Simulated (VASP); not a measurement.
# Si2Ni: structure and properties in VASP, part 4 of 9

Aim: relax Si2Ni with PBE + U, compute its properties on that cell and hold them against experiment. The start is a cell from a database of measured crystal structures.

VASP 6.6.1, plane waves and PAW; the level of theory is named at each step.

Still holding for the runs below: A U on the itinerant d states of such a compound is hard to justify; it moves the bands at the Fermi level.

So far. Step 4 (Magnetic order: antiferromagnetic, q = (1/2, 1/2, 0)): The energy lies +3.4 meV an atom from the first pattern, a difference of sampling, since both runs hold the same state. The moments fall under 0.1 μB, and the mesh shows no gap. Step 5 (The orders side by side): All patterns lost their moments. Runs that ended non-magnetic differ by up to 3.4 meV an atom among themselves, which is the error from the unlike meshes of the cells. The session goes on with moments started at or near zero.

## 6. Full relaxation (PBE + U)

This step: PBE, DFT+U (Ni d 3 eV), zero-moment start; plane waves and PAW (Si, Ni) (VASP 6.6.1).

System of this step: Si2Ni. The structure is cubic, space group Fm-3m (No. 225). The conventional cell has a = 5.406 Å, b = 5.406 Å, c = 5.406 Å, α = 90.00°, β = 90.00°, γ = 90.00°. Si has 4 Ni at 2.34 Å nearest. Ni has 8 Si at 2.34 Å nearest. Farther neighbours are not listed.

Properties are meant for the cell that this level of theory prefers, so cell and atoms are relaxed first (ISIF = 3) until forces and stress are small; EDIFFG sets the threshold.

File INCAR:

```
SYSTEM = Si2Ni
PREC = Accurate
ENCUT = 400
EDIFF = 1E-06
NELM = 100
ISMEAR = 0
SIGMA = 0.05
LREAL = .FALSE.
ALGO = Normal
GGA = PE
NBANDS = 16
ISPIN = 2
MAGMOM = 0 0 0
LDAU = .TRUE.
LDAUTYPE = 2
LDAUL = -1 2
LDAUU = 0 3
LDAUJ = 0 0
LDAUPRINT = 1
LASPH = .TRUE.
LMAXMIX = 4
LORBIT = 11
LWAVE = .FALSE.
LCHARG = .FALSE.
KPAR = 8
IBRION = 2
NSW = 60
ISIF = 3
EDIFFG = -0.01
```

File POSCAR:

```
Si2Ni
1.0
    0.0000000000      2.7030000000      2.7030000000
    2.7030000000      0.0000000000      2.7030000000
    2.7030000000      2.7030000000      0.0000000000
Si Ni
2 1
Direct
    0.2500000000      0.2500000000      0.2500000000
    0.7500000000      0.7500000000      0.7500000000
    0.0000000000      0.0000000000      0.0000000000
```

File KPOINTS:

```
Automatic mesh
0
Gamma
9 9 9
0 0 0
```

The projector-augmented-wave data sets are Si and Ni (PBE family, release 64).

Started as:

```console
> mpirun -np 8 vasp_std
```

Output:

```text
[banner, memory and clock lines left out]
running    8 mpi-ranks, on    1 nodes
 distrk:  each k-point on    1 cores,    8 groups
 distr:  one band on    1 cores,    1 groups

 POSCAR found type information on POSCAR SiNi
 POSCAR found :  2 types and       3 ions
 [... a notice as in an earlier step ...]

 LDA part: xc-table for (Slater+PW92), standard interpolation
 POSCAR, INCAR and KPOINTS ok, starting setup
 FFT: planning ... GRIDC
 FFT: planning ... GRID_SOFT
 FFT: planning ... GRID
 WAVECAR not read
 entering main loop
       N       E                     dE             d eps       ncg     rms          rms(c)
DAV:   1     0.550312833670E+02    0.55031E+02   -0.65962E+03  2280   0.925E+02
DAV:   2    -0.141232676340E+02   -0.69155E+02   -0.62965E+02  2552   0.189E+02
DAV:   3    -0.167017503009E+02   -0.25785E+01   -0.25476E+01  2840   0.414E+01
DAV:   4    -0.167370418000E+02   -0.35291E-01   -0.35256E-01  2656   0.471E+00
DAV:   5    -0.167378890518E+02   -0.84725E-03   -0.84720E-03  2848   0.742E-01    0.137E+01
DAV:   6    -0.188123047030E+02   -0.20744E+01   -0.20808E+01  2352   0.109E+02    0.164E+01
DAV:   7    -0.155664799558E+02    0.32458E+01   -0.69973E+00  2792   0.714E+01    0.294E+00
DAV:   8    -0.155615192468E+02    0.49607E-02   -0.65262E-01  3056   0.115E+01    0.235E+00
DAV:   9    -0.155211588022E+02    0.40360E-01   -0.14442E-01  2640   0.788E+00    0.364E-01
DAV:  10    -0.155216335913E+02   -0.47479E-03   -0.47027E-03  2632   0.515E-01    0.222E-01
DAV:  11    -0.155218580771E+02   -0.22449E-03   -0.56652E-04  2600   0.261E-01    0.252E-02
DAV:  12    -0.155218763311E+02   -0.18254E-04   -0.44997E-05  2936   0.128E-01    0.165E-02
DAV:  13    -0.155218764788E+02   -0.14775E-06   -0.82208E-06  2608   0.484E-02
   1 F= -.15521876E+02 E0= -.15521472E+02  d E =-.155219E+02  mag=    -0.0000
 curvature:   0.00 expect dE= 0.000E+00 dE for cont linesearch  0.000E+00
 trial: gam= 0.00000 g(F)=  0.151E-47 g(S)=  0.242E-02 ort = 0.000E+00 (trialstep = 0.100E+01)
 search vector abs. value=  0.242E-02
 bond charge predicted
       N       E                     dE             d eps       ncg     rms          rms(c)
DAV:   1    -0.155543610175E+02   -0.32485E-01   -0.25812E-01  2360   0.101E+01    0.170E+00
DAV:   2    -0.156086827880E+02   -0.54322E-01   -0.50098E-01  2712   0.183E+01    0.247E+00
DAV:   3    -0.155228873772E+02    0.85795E-01   -0.23037E-01  2496   0.120E+01    0.311E-01
DAV:   4    -0.155220093329E+02    0.87804E-03   -0.39958E-03  2512   0.665E-01    0.790E-02
DAV:   5    -0.155219612586E+02    0.48074E-04   -0.18218E-04  3480   0.221E-01    0.279E-02
DAV:   6    -0.155219620626E+02   -0.80400E-06   -0.19255E-05  2944   0.397E-02    0.720E-03
DAV:   7    -0.155219626542E+02   -0.59160E-06   -0.94255E-07  1728   0.927E-03
   2 F= -.15521963E+02 E0= -.15521575E+02  d E =-.861754E-04  mag=    -0.0000
 trial-energy change:   -0.000086  1 .order   -0.000157   -0.002418    0.002104
 step:   0.5112(harm=  0.5348)  dis= 0.00000  next Energy=   -15.522485 (dE=-0.609E-03)
 bond charge predicted
       N       E                     dE             d eps       ncg     rms          rms(c)
DAV:   1    -0.155302061298E+02   -0.82441E-02   -0.61540E-02  2352   0.492E+00    0.830E-01
DAV:   2    -0.155427126170E+02   -0.12506E-01   -0.12006E-01  2608   0.884E+00    0.119E+00
DAV:   3    -0.155226646517E+02    0.20048E-01   -0.51836E-02  2576   0.593E+00    0.132E-01
DAV:   4    -0.155224808509E+02    0.18380E-03   -0.10267E-03  2400   0.245E-01    0.392E-02
DAV:   5    -0.155224659206E+02    0.14930E-04   -0.47095E-05  3112   0.139E-01    0.127E-02
DAV:   6    -0.155224666330E+02   -0.71238E-06   -0.77283E-06  2632   0.232E-02
   3 F= -.15522467E+02 E0= -.15522071E+02  d E =-.590154E-03  mag=     0.0000
 curvature:  -0.27 expect dE=-0.227E-07 dE for cont linesearch -0.227E-07
 trial: gam=-0.00589 g(F)=  0.458E-47 g(S)=  0.849E-07 ort = 0.143E-04 (trialstep = 0.902E+00)
 search vector abs. value=  0.103E-09
 reached required accuracy - stopping structural energy minimisation
```

Elapsed: 12 s, on 8 MPI ranks of Intel Xeon 6975P-C (Granite Rapids), shared host; peak memory 1.6 GiB.

From OUTCAR (step 6):

```text
   k-points           NKPTS =     35   k-points in BZ     NKDIM =     35   number of bands    NBANDS=     16

   NELECT =      18.0000    total number of electrons

atom =   3  type =  2  l = 2

 onsite density matrix

spin component  1

  0.8416  0.0000  0.0000  0.0000  0.0000
  0.0000  0.8416  0.0000 -0.0000 -0.0000
  0.0000  0.0000  0.8961  0.0000 -0.0000
  0.0000 -0.0000  0.0000  0.8416 -0.0000
  0.0000 -0.0000 -0.0000 -0.0000  0.8961

spin component  2

 occupancies and eigenvectors

  o =  0.8416  v =  0.0000  0.0000  0.0000  0.0000  0.0000  0.0000 -0.8280  0.0000 -0.5608  0.0000      0.0000  0.0000  0.0000  0.0000  0.0000  0.0000  0.0000  0.0000  0.0000  0.0000
  o =  0.8416  v =  0.0000  0.0000  0.0000  0.0000  0.0000  0.0000 -0.5608 -0.0000  0.8280 -0.0000      0.0000  0.0000  0.0000  0.0000  0.0000  0.0000  0.0000  0.0000  0.0000  0.0000
  o =  0.8416  v =  0.0000  0.0000  0.0000  0.0000  0.0000  1.0000  0.0000  0.0000  0.0000  0.0000      0.0000  0.0000  0.0000  0.0000  0.0000  0.0000  0.0000  0.0000  0.0000  0.0000
  o =  0.8416  v =  0.0000 -0.8761 -0.0000 -0.4821 -0.0000  0.0000  0.0000  0.0000  0.0000  0.0000      0.0000  0.0000  0.0000  0.0000  0.0000  0.0000  0.0000  0.0000  0.0000  0.0000
  o =  0.8416  v =  0.0000 -0.4821  0.0000  0.8761 -0.0000  0.0000  0.0000  0.0000  0.0000  0.0000      0.0000  0.0000  0.0000  0.0000  0.0000  0.0000  0.0000  0.0000  0.0000  0.0000
  o =  0.8416  v =  1.0000  0.0000  0.0000  0.0000  0.0000  0.0000  0.0000  0.0000  0.0000  0.0000      0.0000  0.0000  0.0000  0.0000  0.0000  0.0000  0.0000  0.0000  0.0000  0.0000
  o =  0.8961  v =  0.0000  0.0000  0.1965 -0.0000 -0.9805  0.0000  0.0000  0.0000  0.0000  0.0000      0.0000  0.0000  0.0000  0.0000  0.0000  0.0000  0.0000  0.0000  0.0000  0.0000
  o =  0.8961  v =  0.0000 -0.0000  0.9805 -0.0000  0.1965  0.0000  0.0000  0.0000  0.0000  0.0000      0.0000  0.0000  0.0000  0.0000  0.0000  0.0000  0.0000  0.0000  0.0000  0.0000
  o =  0.8961  v =  0.0000  0.0000  0.0000  0.0000  0.0000  0.0000  0.0000  0.9208  0.0000  0.3900      0.0000  0.0000  0.0000  0.0000  0.0000  0.0000  0.0000  0.0000  0.0000  0.0000
  o =  0.8961  v =  0.0000  0.0000  0.0000  0.0000  0.0000  0.0000  0.0000 -0.3900  0.0000  0.9208      0.0000  0.0000  0.0000  0.0000  0.0000  0.0000  0.0000  0.0000  0.0000  0.0000

 E-fermi :  10.2329

 spin component 1
 k-point     1 :       0.0000    0.0000    0.0000
  band No.  band energies     occupation
    ...
      3       4.8791      1.00000
      4       4.8791      1.00000
      5       6.3670      1.00000
      6       6.3670      1.00000
      7       9.9627      1.00000
      8      11.8780      0.00000
      9      11.8780      0.00000
     10      11.8780      0.00000
     11      12.7251      0.00000
     12      12.7251      0.00000
    ...

 k-point     2 :       0.1111    0.0000    0.0000
  band No.  band energies     occupation
    ...
      3       4.9373      1.00000
      4       4.9373      1.00000
      5       6.3393      1.00000
      6       6.3393      1.00000
      7       9.5147      1.00000
      8      10.9373      0.00000
      9      11.2473      0.00000
     10      11.2473      0.00000
     11      13.2830      0.00000
     12      13.2830      0.00000
    ...

  Total        0.0013269      0.0013269      0.0013269     -0.0000000     -0.0000000      0.0000000
  in kB        0.0535276      0.0535276      0.0535276     -0.0000000     -0.0000000      0.0000000
  external PRESSURE =       0.0535276 kB  Pullay stress =       0.0000000 kB

 POSITION                                       TOTAL-FORCE (eV/Angst)
 -----------------------------------------------------------------------------------
      1.35399      1.35399      1.35399        -0.000000     -0.000000     -0.000000
      4.06196      4.06196      4.06196         0.000000      0.000000      0.000000
      0.00000      0.00000      0.00000        -0.000000     -0.000000     -0.000000
 -----------------------------------------------------------------------------------
    total drift:                               -0.000000     -0.000000      0.000000

  FREE ENERGIE OF THE ION-ELECTRON SYSTEM (eV)
  ---------------------------------------------------
  free  energy   TOTEN  =       -15.5224666330 eV

  energy  without entropy=      -15.5216753728  energy(sigma->0) =      -15.52207100

 reached required accuracy - stopping structural energy minimisation

 magnetization (x)
# of ion       s       p       d       tot
------------------------------------------
    1        0.000   0.000   0.000   0.000
    2        0.000   0.000   0.000   0.000
    3        0.000   0.000   0.000   0.000
--------------------------------------------------
tot          0.000   0.000   0.000   0.000

[... 5 parts as in an earlier step ...]

[... 12 further parts left out ...]
```

This run allows spin, but its moments start at zero, where symmetry between the spins tends to hold them, although Ni can carry a moment. The run keeps the 48 symmetry operations of its start, so it cannot find a distortion of lower symmetry.

The steps of the relaxation:

| step | energy less that of the first step (eV) | largest force (eV/Å) | pressure (GPa) | volume (Å³) |
| --- | --- | --- | --- | --- |
| 1 | 0.0000 | 0.0000 | 0.91 | 39.50 |
| 2 | -0.0001 | 0.0000 | -0.78 | 39.93 |
| 3 | -0.0006 | 0.0000 | 0.01 | 39.72 |

| conventional cell, symmetrised | before | after | change |
| --- | --- | --- | --- |
| a (Å) | 5.406 | 5.416 | +0.2 % |
| b (Å) | 5.406 | 5.416 | +0.2 % |
| c (Å) | 5.406 | 5.416 | +0.2 % |
| volume (Å³/atom) | 13.17 | 13.24 | +0.6 % |

The relaxed structure:

```
Si Ni
1.0
     0.00000    2.70797    2.70797
     2.70797    0.00000    2.70797
     2.70797    2.70797    0.00000
Si Ni
2 1
Direct
  0.25000 0.25000 0.25000
  0.75000 0.75000 0.75000
  0.00000 0.00000 0.00000
```

Numbers from this step:

```yaml
electrons: 18
bands: 16
irreducible_k_points: 35
symmetry_operations: 48
free_energy_toten: -15.52 eV
energy_at_zero_smearing: -15.52 eV
fermi_energy: 10.23 eV
pressure: 0.005353 GPa
scf_cycles_over_all_ionic_steps: 26
```

It ends with forces that vanish by symmetry and a pressure of 0.01 GPa.

(Part 4 of 9 ends here.)

[Lines on the potential files, build, host, timing and source positions are cut from VASP's logs without a mark.]

[Logs are printed without paths, hosts, clocks, repeated set-up lines and the standing remarks that a program may print on its own settings, such as how far it seeks lower states.]

[Hosts, paths, dates, database ids (printed as entryN), source tags and the programs' standing remarks are cut or masked in the printed files.]

[A measured line is paired with the nearest computed mode of its activity, which favours agreement.]

[In band tables of VASP the shares of atoms and orbitals are scaled to a sum of 1 inside the atoms' spheres.]
